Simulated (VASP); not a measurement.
Input for VASP

**KPOINTS**
```
Automatic mesh
0
Gamma
6 6 6
0 0 0
```

### INCAR
```
SYSTEM = Li2O
PREC = Accurate
ENCUT = 520
EDIFF = 1E-6
NELM = 100
ALGO = Normal
LREAL = .FALSE.
LASPH = .TRUE.
ISMEAR = 0
SIGMA = 0.05
GGA = PE
LWAVE = .FALSE.
LCHARG = .FALSE.
ISIF = 2
```

### POSCAR
```
Li2O
1
    0.0000000000     2.3562000000     2.3562000000
    2.3562000000     0.0000000000     2.3562000000
    2.3562000000     2.3562000000     0.0000000000
Li O
2 1
Cartesian
  0.2500000000   0.2500000000   0.2500000000
  0.7500000000   0.7500000000   0.7500000000
  0.0000000000   0.0000000000   0.0000000000
```

POTCAR, in this order: Li_sv O (PBE.64 set). Program: vasp_std.

Output of the run:

**standard output**
```
 POSCAR found type information on POSCAR LiO
 POSCAR found :  2 types and       3 ions
 Reading from existing POTCAR
 Reading from existing POTCAR
 LDA part: xc-table for (Slater+PW92), standard interpolation

 -----------------------------------------------------------------------------
|                                                                             |
|           W    W    AA    RRRRR   N    N  II  N    N   GGGG   !!!           |
|           W    W   A  A   R    R  NN   N  II  NN   N  G    G  !!!           |
|           W    W  A    A  R    R  N N  N  II  N N  N  G       !!!           |
|           W WW W  AAAAAA  RRRRR   N  N N  II  N  N N  G  GGG   !            |
|           WW  WW  A    A  R   R   N   NN  II  N   NN  G    G                |
|           W    W  A    A  R    R  N    N  II  N    N   GGGG   !!!           |
|                                                                             |
|     The distance between some ions is very small. Please check the          |
|     nearest-neighbor list in the OUTCAR file.                               |
|     I HOPE YOU KNOW WHAT YOU ARE DOING!                                     |
|                                                                             |
 -----------------------------------------------------------------------------

 POSCAR, INCAR and KPOINTS ok, starting setup
 WAVECAR not read
 entering main loop
       N       E                     dE             d eps       ncg     rms          rms(c)
DAV:   1     0.206620967623E+03    0.20662E+03   -0.66981E+03   648   0.133E+03
DAV:   2     0.108484590989E+02   -0.19577E+03   -0.19413E+03  1224   0.324E+02
DAV:   3     0.495913440767E+01   -0.58893E+01   -0.58831E+01   748   0.934E+01
DAV:   4     0.483947532662E+01   -0.11966E+00   -0.11948E+00   876   0.108E+01
DAV:   5     0.483690096327E+01   -0.25744E-02   -0.25742E-02   850   0.146E+00    0.106E+02
DAV:   6     0.790216072887E+01    0.30653E+01   -0.23342E+02   750   0.180E+02    0.516E+01
DAV:   7    -0.672270493278E+01   -0.14625E+02   -0.83199E+01  1026   0.103E+02    0.640E+01
DAV:   8    -0.704537493862E+01   -0.32267E+00   -0.19741E+01   742   0.671E+01    0.778E+01
DAV:   9    -0.398143525340E+02   -0.32769E+02   -0.27863E+02  1126   0.158E+02    0.760E+01
DAV:  10    -0.239531339238E+02    0.15861E+02   -0.33265E+02  1018   0.172E+02    0.460E+01
DAV:  11    -0.153867193024E+02    0.85664E+01   -0.83856E+01  1036   0.925E+01    0.284E+01
DAV:  12    -0.151017085710E+02    0.28501E+00   -0.29399E+01  1000   0.548E+01    0.169E+01
DAV:  13    -0.159139767437E+02   -0.81227E+00   -0.87692E+00  1078   0.349E+01    0.216E+01
DAV:  14    -0.152515977989E+02    0.66238E+00   -0.11032E+01   938   0.262E+01    0.515E+00
DAV:  15    -0.152645373290E+02   -0.12940E-01   -0.34855E-01   962   0.568E+00    0.331E+00
DAV:  16    -0.152475805237E+02    0.16957E-01   -0.74436E-01   988   0.933E+00    0.199E+00
DAV:  17    -0.152999515705E+02   -0.52371E-01   -0.20149E-01  1112   0.577E+00    0.246E+00
DAV:  18    -0.152712155627E+02    0.28736E-01   -0.31896E-01   994   0.615E+00    0.179E+00
DAV:  19    -0.152843128091E+02   -0.13097E-01   -0.36842E-02  1026   0.185E+00    0.290E+00
DAV:  20    -0.152773175671E+02    0.69952E-02   -0.36388E-01   688   0.580E+00    0.191E+00
DAV:  21    -0.152710295068E+02    0.62881E-02   -0.42646E-02   996   0.187E+00    0.492E-01
DAV:  22    -0.152709406902E+02    0.88817E-04   -0.33318E-03  1044   0.635E-01    0.905E-02
DAV:  23    -0.152710121343E+02   -0.71444E-04   -0.14933E-04  1044   0.171E-01    0.812E-02
DAV:  24    -0.152710919947E+02   -0.79860E-04   -0.51942E-04  1010   0.221E-01    0.210E-01
DAV:  25    -0.152710054383E+02    0.86556E-04   -0.33957E-04   886   0.165E-01    0.661E-02
DAV:  26    -0.152710023603E+02    0.30780E-05   -0.55318E-05  1042   0.669E-02    0.146E-02
DAV:  27    -0.152710025282E+02   -0.16789E-06   -0.64273E-06  1146   0.246E-02
   1 F= -.15271003E+02 E0= -.15271003E+02  d E =-.604746E-17
```

### OUTCAR
```
------------------------ aborting loop because EDIFF is reached ----------------------------------------
  FORCE on cell =-STRESS in cart. coord.  units (eV):
  Direction    XX          YY          ZZ          XY          YZ          ZX
  --------------------------------------------------------------------------------------
  Total      -10.1805241    -10.1805241    -10.1805241     31.8183717     31.8183717     31.8183717
  in kB     -623.4681464   -623.4681464   -623.4681464   1948.5972408   1948.5972408   1948.5972408
  external PRESSURE =    -623.4681464 kB  Pullay stress =       0.0000000 kB
  volume of cell :       26.16
      direct lattice vectors                 reciprocal lattice vectors
     0.000000000  2.356200000  2.356200000    -0.212206095  0.212206095  0.212206095
     2.356200000  0.000000000  2.356200000     0.212206095 -0.212206095  0.212206095
     2.356200000  2.356200000  0.000000000     0.212206095  0.212206095 -0.212206095
 POSITION                                       TOTAL-FORCE (eV/Angst)
 -----------------------------------------------------------------------------------
      0.25000      0.25000      0.25000       870.974578    870.974578    870.974578
      0.75000      0.75000      0.75000      -235.339501   -235.339501   -235.339501
      0.00000      0.00000      0.00000      -635.635077   -635.635077   -635.635077
 -----------------------------------------------------------------------------------
    total drift:                                1.027927      1.027927      1.027901
  FREE ENERGIE OF THE ION-ELECTRON SYSTEM (eV)
  ---------------------------------------------------
  free  energy   TOTEN  =       -15.2710025282 eV

  energy  without entropy=      -15.2710025282  energy(sigma->0) =      -15.27100253
```
(Selected blocks of OUTCAR.)

Read the log: what went wrong, and how is it fixed?

The cause: fractional coordinates stand under the word Cartesian. The run ends without an error. Against the sound run, the energy per atom (σ→0) decreases by 0.313 eV/atom; the pressure drops by 58.30 GPa; the largest force rises by 1508.572 eV/Å; the band gap decreases by 0.91 eV. To mend it, correct POSCAR.
### POSCAR
```
Li2O
1
    0.0000000000     2.3562000000     2.3562000000
    2.3562000000     0.0000000000     2.3562000000
    2.3562000000     2.3562000000     0.0000000000
Li O
2 1
Direct
  0.2500000000   0.2500000000   0.2500000000
  0.7500000000   0.7500000000   0.7500000000
  0.0000000000   0.0000000000   0.0000000000
```
The mended run (PBE GGA, plane waves, VASP's PBE PAW potentials (set 64)) converges, and its OSZICAR ends with
```
   1 F= -.14331371E+02 E0= -.14331371E+02  d E =-.476038E-20
```

The compound is Li2O in the antifluorite structure. The cell was not relaxed at this level, atoms are displaced from their ideal sites.
